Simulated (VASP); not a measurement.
OSZICAR of a VASP run on ZrS2 (1T layered):

### OSZICAR
```
       N       E                     dE             d eps       ncg     rms          rms(c)
DAV:   1     0.165636053268E+03    0.16564E+03   -0.11967E+04   768   0.133E+03
DAV:   2    -0.154303632021E+02   -0.18107E+03   -0.17872E+03  1016   0.311E+02
DAV:   3    -0.240163065885E+02   -0.85859E+01   -0.85754E+01  1368   0.652E+01
DAV:   4    -0.242034887693E+02   -0.18718E+00   -0.18716E+00  1048   0.805E+00
DAV:   5    -0.242061703766E+02   -0.26816E-02   -0.26816E-02  1272   0.879E-01    0.193E+01
DAV:   6    -0.225362833579E+02    0.16699E+01   -0.70110E+00   904   0.153E+01    0.930E+00
DAV:   7    -0.224496210423E+02    0.86662E-01   -0.68158E-01  1112   0.494E+00    0.364E+00
DAV:   8    -0.224519359211E+02   -0.23149E-02   -0.75776E-02  1072   0.183E+00    0.993E-01
DAV:   9    -0.224508942393E+02    0.10417E-02   -0.99207E-03   960   0.764E-01    0.400E-01
DAV:  10    -0.224510160959E+02   -0.12186E-03   -0.12002E-03  1192   0.281E-01    0.139E-01
DAV:  11    -0.224509967575E+02    0.19338E-04   -0.32304E-05   984   0.478E-02    0.381E-02
DAV:  12    -0.224510068149E+02   -0.10057E-04   -0.17672E-05  1040   0.385E-02    0.158E-02
DAV:  13    -0.224510063471E+02    0.46778E-06   -0.10960E-06   984   0.733E-03    0.660E-03
DAV:  14    -0.224510063220E+02    0.25032E-07   -0.19365E-07   888   0.340E-03
   1 F= -.20597441E+02 E0= -.20597330E+02  d E =-.205974E+02
```

Question: Which electronic solver shows in the log?

Answer: It is blocked Davidson (ALGO = Normal, or the opening steps of other solvers). The INCAR had ALGO = Normal.

Question: Can the final energy be trusted as converged?

Answer: Self-consistency was reached. It stopped with EDIFF = 1E-7, NELM = 100, NSW = 40 and EDIFFG = -0.01 after 1 ionic step (PBEsol GGA, plane waves, VASP's PBE PAW potentials (set 64)). Without a dispersion term in the relaxation, distances and binding between the weakly bound layers, chains or molecules are unreliable, and so is what depends on them.

The compound is ZrS2 in the 1T layered structure. It was relaxed first under an external pressure of 5 GPa. This run keeps that pressure (PSTRESS = 50), so F and E0 in the last line include the pressure–volume term: they are enthalpies, and lie above the energy of the last electronic step for that reason.
